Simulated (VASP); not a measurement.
All values below come from PBE GGA, VASP's PBE PAW potentials (set 64) (plane waves; VASP).

VASP ran on this input.

File POSCAR:
```
Ga32As31C
1.0
 11.5222104216   0.0000000000   0.0000000000
  0.0000000000  11.5222104216   0.0000000000
  0.0000000000   0.0000000000  11.5222104216
Ga As C
32 31 1
Cartesian
  5.7611052108   0.0000000000   0.0000000000
  8.6416578162   2.8805526054   0.0000000000
  8.6416578162   0.0000000000   2.8805526054
  0.0000000000   0.0000000000   0.0000000000
  2.8805526054   2.8805526054   0.0000000000
  5.7611052108   5.7611052108   0.0000000000
  8.6416578162   8.6416578162   0.0000000000
  2.8805526054   0.0000000000   2.8805526054
  5.7817414897   2.9306972652   2.8944944800
  8.5911559679   5.7174936444   2.8875120205
  5.7611052108   0.0000000000   5.7611052108
  8.5982997384   2.8583377837   5.7188647874
  8.6416578162   0.0000000000   8.6416578162
  0.0000000000   5.7611052108   0.0000000000
  2.8805526054   8.6416578162   0.0000000000
  0.0000000000   2.8805526054   2.8805526054
  2.8805526054   5.7611052108   2.8805526054
  5.7611052108   8.6416578162   2.8805526054
  0.0000000000   0.0000000000   5.7611052108
  2.8805526054   2.8805526054   5.7611052108
  5.7397775993   5.7651725511   5.7217683844
  8.6416578162   8.6416578162   5.7611052108
  2.8805526054   0.0000000000   8.6416578162
  5.7611052108   2.8805526054   8.6416578162
  8.6416578162   5.7611052108   8.6416578162
  0.0000000000   8.6416578162   2.8805526054
  0.0000000000   5.7611052108   5.7611052108
  2.8805526054   8.6416578162   5.7611052108
  0.0000000000   2.8805526054   8.6416578162
  2.8805526054   5.7611052108   8.6416578162
  5.7611052108   8.6416578162   8.6416578162
  0.0000000000   8.6416578162   8.6416578162
  7.2013815135   1.4402763027   1.4402763027
 10.0819341189   4.3208289081   1.4402763027
 10.0819341189   1.4402763027   4.3208289081
  1.4402763027   1.4402763027   1.4402763027
  4.3208289081   4.3208289081   1.4402763027
  7.2013815135   7.2013815135   1.4402763027
 10.0819341189  10.0819341189   1.4402763027
  4.3208289081   1.4402763027   4.3208289081
 10.0819341189   7.2013815135   4.3208289081
  7.2013815135   1.4402763027   7.2013815135
 10.0819341189   4.3208289081   7.2013815135
 10.0819341189   1.4402763027  10.0819341189
  1.4402763027   7.2013815135   1.4402763027
  4.3208289081  10.0819341189   1.4402763027
  1.4402763027   4.3208289081   4.3208289081
  4.3208289081   7.2013815135   4.3208289081
  7.2013815135  10.0819341189   4.3208289081
  1.4402763027   1.4402763027   7.2013815135
  4.3208289081   4.3208289081   7.2013815135
  7.2013815135   7.2013815135   7.2013815135
 10.0819341189  10.0819341189   7.2013815135
  4.3208289081   1.4402763027  10.0819341189
  7.2013815135   4.3208289081  10.0819341189
 10.0819341189   7.2013815135  10.0819341189
  1.4402763027  10.0819341189   4.3208289081
  1.4402763027   7.2013815135   7.2013815135
  4.3208289081  10.0819341189   7.2013815135
  1.4402763027   4.3208289081  10.0819341189
  4.3208289081   7.2013815135  10.0819341189
  7.2013815135  10.0819341189  10.0819341189
  1.4402763027  10.0819341189  10.0819341189
  7.1522623305   4.2840730569   4.3356464707
```

INCAR:
```
SYSTEM = Ga32As31C
PREC = Normal
ENCUT = 400
EDIFF = 1E-5
NELM = 100
ALGO = Fast
LREAL = Auto
LASPH = .TRUE.
ISMEAR = 0
SIGMA = 0.05
GGA = PE
LMAXMIX = 4
LWAVE = .FALSE.
LCHARG = .FALSE.
NELMIN = 4
ISYM = 0
NELECT = 258.0
IBRION = 2
ISIF = 2
NSW = 60
EDIFFG = -0.03
```

KPOINTS:
```
Automatic mesh
0
gamma
 1 1 1
0 0 0
```

POTCAR, in this order: Ga As C (PBE.64 set). Program: vasp_gam.

What VASP printed:

File OUTCAR:
```
 ion  position               nearest neighbor table
   1  0.500  0.000  0.000-  33 2.49  46 2.49  54 2.49  62 2.49
   2  0.750  0.250  0.000-  33 2.49  34 2.49  44 2.49  55 2.49
   3  0.750  0.000  0.250-  33 2.49  35 2.49  39 2.49  49 2.49
   4  0.000  0.000  0.000-  36 2.49  39 2.49  44 2.49  63 2.49
   5  0.250  0.250  0.000-  36 2.49  37 2.49  54 2.49  60 2.49
   6  0.500  0.500  0.000-  37 2.49  38 2.49  55 2.49  61 2.49
   7  0.750  0.750  0.000-  38 2.49  39 2.49  56 2.49  62 2.49
   8  0.250  0.000  0.250-  36 2.49  40 2.49  46 2.49  57 2.49
   9  0.502  0.254  0.251-  64 2.41  37 2.49  33 2.52  40 2.53
  10  0.746  0.496  0.251-  64 2.49  38 2.50  34 2.50  41 2.55
  11  0.500  0.000  0.500-  40 2.49  42 2.49  49 2.49  59 2.49
  12  0.746  0.248  0.496-  64 2.46  42 2.48  35 2.48  43 2.56
  13  0.750  0.000  0.750-  42 2.49  44 2.49  53 2.49  62 2.49
  14  0.000  0.500  0.000-  34 2.49  45 2.49  56 2.49  60 2.49
  15  0.250  0.750  0.000-  45 2.49  46 2.49  61 2.49  63 2.49
  16  0.000  0.250  0.250-  34 2.49  35 2.49  36 2.49  47 2.49
  17  0.250  0.500  0.250-  37 2.49  45 2.49  47 2.49  48 2.49
  18  0.500  0.750  0.250-  38 2.49  46 2.49  48 2.49  49 2.49
  19  0.000  0.000  0.500-  35 2.49  50 2.49  53 2.49  57 2.49
  20  0.250  0.250  0.500-  40 2.49  47 2.49  50 2.49  51 2.49
  21  0.498  0.500  0.497-  48 2.46  64 2.47  51 2.51  52 2.53
  22  0.750  0.750  0.500-  41 2.49  49 2.49  52 2.49  53 2.49
  23  0.250  0.000  0.750-  50 2.49  54 2.49  59 2.49  63 2.49
  24  0.500  0.250  0.750-  42 2.49  51 2.49  54 2.49  55 2.49
  25  0.750  0.500  0.750-  43 2.49  52 2.49  55 2.49  56 2.49
  26  0.000  0.750  0.250-  39 2.49  41 2.49  45 2.49  57 2.49
  27  0.000  0.500  0.500-  41 2.49  43 2.49  47 2.49  58 2.49
  28  0.250  0.750  0.500-  48 2.49  57 2.49  58 2.49  59 2.49
  29  0.000  0.250  0.750-  43 2.49  44 2.49  50 2.49  60 2.49
  30  0.250  0.500  0.750-  51 2.49  58 2.49  60 2.49  61 2.49
  31  0.500  0.750  0.750-  52 2.49  59 2.49  61 2.49  62 2.49
  32  0.000  0.750  0.750-  53 2.49  56 2.49  58 2.49  63 2.49
  33  0.625  0.125  0.125-   1 2.49   2 2.49   3 2.49   9 2.52
  34  0.875  0.375  0.125-   2 2.49  14 2.49  16 2.49  10 2.50
  35  0.875  0.125  0.375-  12 2.48   3 2.49  16 2.49  19 2.49
  36  0.125  0.125  0.125-   4 2.49   5 2.49   8 2.49  16 2.49
  37  0.375  0.375  0.125-   9 2.49   6 2.49   5 2.49  17 2.49
  38  0.625  0.625  0.125-   6 2.49   7 2.49  18 2.49  10 2.50
  39  0.875  0.875  0.125-   3 2.49   4 2.49   7 2.49  26 2.49
  40  0.375  0.125  0.375-   8 2.49  11 2.49  20 2.49   9 2.53
  41  0.875  0.625  0.375-  22 2.49  26 2.49  27 2.49  10 2.55
  42  0.625  0.125  0.625-  12 2.48  11 2.49  13 2.49  24 2.49
  43  0.875  0.375  0.625-  25 2.49  27 2.49  29 2.49  12 2.56
  44  0.875  0.125  0.875-   2 2.49   4 2.49  13 2.49  29 2.49
  45  0.125  0.625  0.125-  14 2.49  15 2.49  17 2.49  26 2.49
  46  0.375  0.875  0.125-   1 2.49   8 2.49  15 2.49  18 2.49
  47  0.125  0.375  0.375-  16 2.49  17 2.49  20 2.49  27 2.49
  48  0.375  0.625  0.375-  21 2.46  18 2.49  17 2.49  28 2.49
  49  0.625  0.875  0.375-   3 2.49  11 2.49  18 2.49  22 2.49
  50  0.125  0.125  0.625-  19 2.49  20 2.49  23 2.49  29 2.49
  51  0.375  0.375  0.625-  20 2.49  24 2.49  30 2.49  21 2.51
  52  0.625  0.625  0.625-  22 2.49  25 2.49  31 2.49  21 2.53
  53  0.875  0.875  0.625-  13 2.49  19 2.49  22 2.49  32 2.49
  54  0.375  0.125  0.875-   1 2.49   5 2.49  23 2.49  24 2.49
  55  0.625  0.375  0.875-   2 2.49   6 2.49  24 2.49  25 2.49
  56  0.875  0.625  0.875-   7 2.49  14 2.49  25 2.49  32 2.49
  57  0.125  0.875  0.375-   8 2.49  19 2.49  26 2.49  28 2.49
  58  0.125  0.625  0.625-  27 2.49  28 2.49  30 2.49  32 2.49
  59  0.375  0.875  0.625-  11 2.49  23 2.49  28 2.49  31 2.49
  60  0.125  0.375  0.875-   5 2.49  14 2.49  29 2.49  30 2.49
  61  0.375  0.625  0.875-   6 2.49  15 2.49  30 2.49  31 2.49
  62  0.625  0.875  0.875-   1 2.49   7 2.49  13 2.49  31 2.49
  63  0.125  0.875  0.875-   4 2.49  15 2.49  23 2.49  32 2.49
  64  0.621  0.372  0.376-   9 2.41  12 2.46  21 2.47  10 2.49
 Subroutine IBZKPT returns following result:
 Found      1 irreducible k-points:

 Following reciprocal coordinates:
            Coordinates               Weight
  0.000000  0.000000  0.000000      1.000000
   k-points           NKPTS =      1   k-points in BZ     NKDIM =      1   number of bands    NBANDS=    162
   number of dos      NEDOS =    301   number of ions     NIONS =     64
   total plane-waves  NPLWV = 175616
   dimension x,y,z NGX =    56 NGY =   56 NGZ =   56
...
```

OSZICAR:
```
...
RMM:   6    -0.252598891867E+03   -0.16987E-03   -0.11556E-03   333   0.467E-02    0.441E-02
RMM:   7    -0.252598832067E+03    0.59799E-04   -0.65834E-04   306   0.262E-02    0.138E-02
RMM:   8    -0.252598832588E+03   -0.52033E-06   -0.55621E-05   243   0.124E-02
   2 F= -.25259883E+03 E0= -.25259883E+03  d E =-.100460E+01
       N       E                     dE             d eps       ncg     rms          rms(c)
DAV:   1    -0.253321570906E+03   -0.72274E+00   -0.19207E+01   344   0.715E+00    0.203E+00
RMM:   2    -0.253376071348E+03   -0.54500E-01   -0.15703E+00   325   0.200E+00    0.108E+00
RMM:   3    -0.253358941157E+03    0.17130E-01   -0.28212E-01   335   0.752E-01    0.442E-01
RMM:   4    -0.253359884062E+03   -0.94290E-03   -0.61551E-02   336   0.331E-01    0.196E-01
RMM:   5    -0.253360440674E+03   -0.55661E-03   -0.10488E-02   344   0.144E-01    0.114E-01
RMM:   6    -0.253360739670E+03   -0.29900E-03   -0.24528E-03   336   0.760E-02    0.466E-02
RMM:   7    -0.253360717867E+03    0.21803E-04   -0.11362E-03   326   0.443E-02    0.283E-02
RMM:   8    -0.253360714323E+03    0.35436E-05   -0.16869E-04   296   0.222E-02    0.797E-03
RMM:   9    -0.253360716589E+03   -0.22658E-05   -0.42184E-05   238   0.964E-03
   3 F= -.25336072E+03 E0= -.25336072E+03  d E =-.176648E+01
       N       E                     dE             d eps       ncg     rms          rms(c)
DAV:   1    -0.253583719061E+03   -0.22300E+00   -0.16839E+01   324   0.789E+00    0.147E+00
RMM:   2    -0.253678283164E+03   -0.94564E-01   -0.11573E+00   324   0.198E+00    0.559E-01
RMM:   3    -0.253690587560E+03   -0.12304E-01   -0.17805E-01   337   0.767E-01    0.393E-01
RMM:   4    -0.253689366366E+03    0.12212E-02   -0.42795E-02   325   0.336E-01    0.155E-01
RMM:   5    -0.253689016030E+03    0.35034E-03   -0.66932E-03   348   0.146E-01    0.117E-01
RMM:   6    -0.253689338455E+03   -0.32243E-03   -0.65434E-03   330   0.975E-02    0.959E-02
RMM:   7    -0.253688906639E+03    0.43182E-03   -0.21655E-03   324   0.565E-02    0.180E-02
RMM:   8    -0.253688969248E+03   -0.62610E-04   -0.58922E-04   321   0.314E-02    0.335E-02
RMM:   9    -0.253688925154E+03    0.44094E-04   -0.82168E-05   249   0.130E-02    0.180E-02
RMM:  10    -0.253688921989E+03    0.31651E-05   -0.13074E-04   243   0.107E-02    0.364E-03
RMM:  11    -0.253688922821E+03   -0.83127E-06   -0.98854E-06   175   0.498E-03
   4 F= -.25368892E+03 E0= -.25368892E+03  d E =-.328206E+00
       N       E                     dE             d eps       ncg     rms          rms(c)
DAV:   1    -0.253698917647E+03   -0.99957E-02   -0.15184E+00   356   0.238E+00    0.441E-01
RMM:   2    -0.253707589591E+03   -0.86719E-02   -0.10662E-01   324   0.604E-01    0.178E-01
RMM:   3    -0.253708563574E+03   -0.97398E-03   -0.15827E-02   338   0.233E-01    0.112E-01
RMM:   4    -0.253708448662E+03    0.11491E-03   -0.36070E-03   325   0.101E-01    0.417E-02
RMM:   5    -0.253708429883E+03    0.18779E-04   -0.57820E-04   341   0.427E-02    0.316E-02
RMM:   6    -0.253708459982E+03   -0.30099E-04   -0.53843E-04   310   0.283E-02    0.276E-02
RMM:   7    -0.253708423961E+03    0.36021E-04   -0.17713E-04   263   0.163E-02    0.587E-03
RMM:   8    -0.253708429567E+03   -0.56056E-05   -0.52839E-05   246   0.951E-03
   5 F= -.25370843E+03 E0= -.25370843E+03  d E =-.347713E+00
       N       E                     dE             d eps       ncg     rms          rms(c)
DAV:   1    -0.253805581237E+03   -0.97157E-01   -0.49597E+00   324   0.400E+00    0.817E-01
RMM:   2    -0.253833026849E+03   -0.27446E-01   -0.35279E-01   324   0.105E+00    0.285E-01
RMM:   3    -0.253837433847E+03   -0.44070E-02   -0.54251E-02   335   0.418E-01    0.171E-01
RMM:   4    -0.253837357894E+03    0.75953E-04   -0.83169E-03   329   0.165E-01    0.682E-02
RMM:   5    -0.253837505642E+03   -0.14775E-03   -0.18348E-03   341   0.741E-02    0.363E-02
RMM:   6    -0.253837522902E+03   -0.17260E-04   -0.37370E-04   334   0.334E-02    0.139E-02
RMM:   7    -0.253837527838E+03   -0.49361E-05   -0.79989E-05   281   0.164E-02
   6 F= -.25383753E+03 E0= -.25383753E+03  d E =-.129098E+00
       N       E                     dE             d eps       ncg     rms          rms(c)
DAV:   1    -0.253846301811E+03   -0.87789E-02   -0.10612E+00   360   0.186E+00    0.378E-01
RMM:   2    -0.253852302942E+03   -0.60011E-02   -0.77050E-02   324   0.489E-01    0.132E-01
RMM:   3    -0.253853271002E+03   -0.96806E-03   -0.11909E-02   335   0.195E-01    0.780E-02
RMM:   4    -0.253853259799E+03    0.11203E-04   -0.18745E-03   329   0.781E-02    0.308E-02
RMM:   5    -0.253853292700E+03   -0.32900E-04   -0.39759E-04   338   0.347E-02    0.179E-02
RMM:   6    -0.253853295851E+03   -0.31513E-05   -0.78305E-05   282   0.156E-02
   7 F= -.25385330E+03 E0= -.25385330E+03  d E =-.144866E+00
       N       E                     dE             d eps       ncg     rms          rms(c)
DAV:   1    -0.253876600064E+03   -0.23307E-01   -0.65405E-01   356   0.158E+00    0.338E-01
RMM:   2    -0.253879474854E+03   -0.28748E-02   -0.54073E-02   326   0.422E-01    0.147E-01
RMM:   3    -0.253879950076E+03   -0.47522E-03   -0.96808E-03   348   0.168E-01    0.857E-02
RMM:   4    -0.253879842490E+03    0.10759E-03   -0.11880E-03   325   0.640E-02    0.301E-02
RMM:   5    -0.253879861935E+03   -0.19446E-04   -0.31405E-04   336   0.316E-02    0.177E-02
RMM:   6    -0.253879864817E+03   -0.28820E-05   -0.14151E-04   293   0.161E-02    0.923E-03
RMM:   7    -0.253879863553E+03    0.12639E-05   -0.29333E-05   218   0.877E-03
   8 F= -.25387986E+03 E0= -.25387986E+03  d E =-.265677E-01
       N       E                     dE             d eps       ncg     rms          rms(c)
DAV:   1    -0.253880564966E+03   -0.70015E-03   -0.24567E-02   384   0.305E-01    0.675E-02
RMM:   2    -0.253880674052E+03   -0.10909E-03   -0.20878E-03   326   0.823E-02    0.283E-02
RMM:   3    -0.253880694000E+03   -0.19947E-04   -0.37763E-04   351   0.330E-02    0.172E-02
RMM:   4    -0.253880688953E+03    0.50463E-05   -0.47232E-05   251   0.126E-02
   9 F= -.25388069E+03 E0= -.25388069E+03  d E =-.273931E-01
       N       E                     dE             d eps       ncg     rms          rms(c)
DAV:   1    -0.253884653135E+03   -0.39591E-02   -0.45222E-01   340   0.129E+00    0.232E-01
RMM:   2    -0.253887218690E+03   -0.25656E-02   -0.30357E-02   324   0.318E-01    0.785E-02
RMM:   3    -0.253887625915E+03   -0.40723E-03   -0.45943E-03   332   0.127E-01    0.490E-02
RMM:   4    -0.253887611924E+03    0.13991E-04   -0.69658E-04   326   0.508E-02    0.188E-02
RMM:   5    -0.253887622837E+03   -0.10913E-04   -0.15151E-04   321   0.226E-02    0.125E-02
RMM:   6    -0.253887624647E+03   -0.18101E-05   -0.35244E-05   233   0.106E-02
  10 F= -.25388762E+03 E0= -.25388762E+03  d E =-.693569E-02
       N       E                     dE             d eps       ncg     rms          rms(c)
DAV:   1    -0.253887741542E+03   -0.11870E-03   -0.20519E-02   376   0.274E-01    0.493E-02
RMM:   2    -0.253887858502E+03   -0.11696E-03   -0.13741E-03   324   0.673E-02    0.166E-02
RMM:   3    -0.253887879642E+03   -0.21140E-04   -0.22171E-04   326   0.272E-02    0.107E-02
RMM:   4    -0.253887879211E+03    0.43160E-06   -0.30892E-05   225   0.107E-02
  11 F= -.25388788E+03 E0= -.25388788E+03  d E =-.719026E-02
       N       E                     dE             d eps       ncg     rms          rms(c)
DAV:   1    -0.253888652533E+03   -0.77289E-03   -0.51860E-02   352   0.453E-01    0.801E-02
RMM:   2    -0.253888878907E+03   -0.22637E-03   -0.31907E-03   325   0.103E-01    0.281E-02
RMM:   3    -0.253888922725E+03   -0.43818E-04   -0.55433E-04   344   0.417E-02    0.171E-02
RMM:   4    -0.253888921479E+03    0.12455E-05   -0.61699E-05   269   0.154E-02
  12 F= -.25388892E+03 E0= -.25388892E+03  d E =-.104227E-02
```

File OUTCAR:
```
------------------------ aborting loop because EDIFF is reached ----------------------------------------
  FORCE on cell =-STRESS in cart. coord.  units (eV):
  Direction    XX          YY          ZZ          XY          YZ          ZX
  --------------------------------------------------------------------------------------
  Total       26.0663694     26.0664701     26.0871619      0.0109358      0.0407008      0.0314251
  in kB       27.3013248     27.3014302     27.3231024      0.0114539      0.0426291      0.0329140
  external PRESSURE =      27.3086191 kB  Pullay stress =       0.0000000 kB
  volume of cell :     1529.70
      direct lattice vectors                 reciprocal lattice vectors
    11.522210422  0.000000000  0.000000000     0.086788903  0.000000000  0.000000000
     0.000000000 11.522210422  0.000000000     0.000000000  0.086788903  0.000000000
     0.000000000  0.000000000 11.522210422     0.000000000  0.000000000  0.086788903
  FREE ENERGIE OF THE ION-ELECTRON SYSTEM (eV)
  ---------------------------------------------------
  free  energy   TOTEN  =      -253.8889214794 eV

  energy  without entropy=     -253.8889214794  energy(sigma->0) =     -253.88892148

 reached required accuracy - stopping structural energy minimisation
```
(Selected blocks of OUTCAR.)

### CONTCAR
```
Ga32As31C
   1.00000000000000
    11.5222104216000005    0.0000000000000000    0.0000000000000000
     0.0000000000000000   11.5222104216000005    0.0000000000000000
     0.0000000000000000    0.0000000000000000   11.5222104216000005
  Ga              As              C
    32    31     1
Direct
     0.5013787497758333    0.0027152109642157    0.0025501273950667
     0.7500637796603727    0.2498263522079310    0.0025952108304853
     0.7500488665553666    0.0024957964731467    0.2497493460928964
     0.9997674244171852    0.0002256234210917    0.0002374613476328
     0.2524211793659132    0.2514456859239168    0.0024575154403500
     0.4998126872290210    0.5001697250419089    0.0024200652002847
     0.7486046803200792    0.7471869839076400    0.0025349068246166
     0.2523922826497707    0.0024830118966696    0.2513210909975089
     0.5203479442289887    0.2708556251105226    0.2708615020514378
     0.7283834141499831    0.4785705456711139    0.2710026096510608
     0.4997102088921043    0.0023307847058978    0.5000429215689828
     0.7283354516243715    0.2704686125069550    0.4788349519207543
     0.7485973863886439    0.0022898183601617    0.7474835915193050
     0.9970901069916699    0.4986065920988464    0.0025541642767601
     0.2502246323132817    0.7498078368023815    0.0002108056086988
     0.9973011322104607    0.2499706309820308    0.2499132732620404
     0.2522616799517127    0.5001920229713547    0.2496987864192197
     0.4998684747383885    0.7475462553716258    0.2497687877901680
     0.9972348268158718    0.0026190335030480    0.4985985377587391
     0.2523443832894831    0.2498252751966872    0.5000764873598251
     0.5202129299309203    0.4790467839515507    0.4789216955115376
     0.7500132249229760    0.7472866633445553    0.4999951925571698
     0.2502164965198287    0.0002676359657180    0.7497829933321165
     0.4998523013828637    0.2499997095342167    0.7474761213549033
     0.7500067148577206    0.4998981403311935    0.7471656791756107
     0.9971195673984187    0.7472356932342280    0.2513409965454211
     0.9971386563445344    0.4999117981065946    0.4999913969576343
     0.2521731366173981    0.7475240963382738    0.4985646876094134
     0.9972005043135654    0.2513474131683671    0.7472398865321646
     0.2522133583579084    0.4986203294002269    0.7475160579413632
     0.5013915324081900    0.7473742411861196    0.7472846070906750
     0.9997145386063702    0.7497068996810660    0.7497414337345053
     0.6231971006434135    0.1310172546644824    0.1309628117106105
     0.8687941793705624    0.3766414009663476    0.1310150787881833
     0.8688830527730924    0.1309034069914141    0.3765481434657784
     0.1252887005247067    0.1255315693093688    0.1254800742990167
     0.3807106081350161    0.3734177070382576    0.1307598383786628
     0.6265389959133503    0.6189503131302496    0.1309327047628300
     0.8744398172215612    0.8745575367512369    0.1253672281194467
     0.3807234452099623    0.1307873221738762    0.3733381581861383
     0.8686644827997685    0.6187146800856870    0.3730585356300623
     0.6263748053363102    0.1305883517578478    0.6192546196846958
     0.8686579460435675    0.3728530371989589    0.6186793118104364
     0.8744742238204548    0.1254044120643982    0.8746220830408806
     0.1244345716994278    0.6245456151041701    0.1253339417053298
     0.3754749796068620    0.8754529809157879    0.1254054061877705
     0.1249305690487078    0.3750108402886100    0.3749514323669274
     0.3805390751059040    0.6193446743856262    0.3764342051245734
     0.6249960008304654    0.8749745006340355    0.3749427684831408
     0.1245388270897875    0.1254134775629443    0.6245105393675666
     0.3805729760048638    0.3766295699631581    0.6192257100810943
     0.6230385107407130    0.6188804409674439    0.6188383697503295
     0.8744481214295237    0.8752329999129491    0.6244311779015232
     0.3754449022801397    0.1255366815384792    0.8753473168356157
     0.6250161428543349    0.3750118364297333    0.8750077488448383
     0.8743657642903578    0.6243978650959576    0.8751648839802819
     0.1247427105229917    0.8750150288181521    0.3749338057017695
     0.1251193157372045    0.6244121977635935    0.6244195570854137
     0.3753247730820686    0.8745588048470968    0.6245043904402777
     0.1247390963383238    0.3749777360195359    0.8750022851988594
     0.3753955553593625    0.6245461993510720    0.8745349021813864
     0.6249494814545058    0.8749066392364457    0.8750674004314447
     0.1249804372669690    0.8749967668267011    0.8749760688170392
     0.6242895782365214    0.3747393248471172    0.3750366099797292
```

At this cut-off the stress carries a Pulay error, which pulls relaxed volumes low. The cell is charged, with a uniform compensating background. The supercell is sampled at Γ alone, which is coarse: total energies, pressure and levels can be off, energies of defects by several tenths of an eV.

The cell is a supercell with a defect, built from GaAs (zinc blende): C_As, charge -3. Carbon on an arsenic site is a single acceptor, so its own level is full at charge -1. The two further electrons sit at the host's conduction-band edge, and this is not a bound charge state of the defect. The run is not spin-polarised, so no state with unpaired spins was tried.
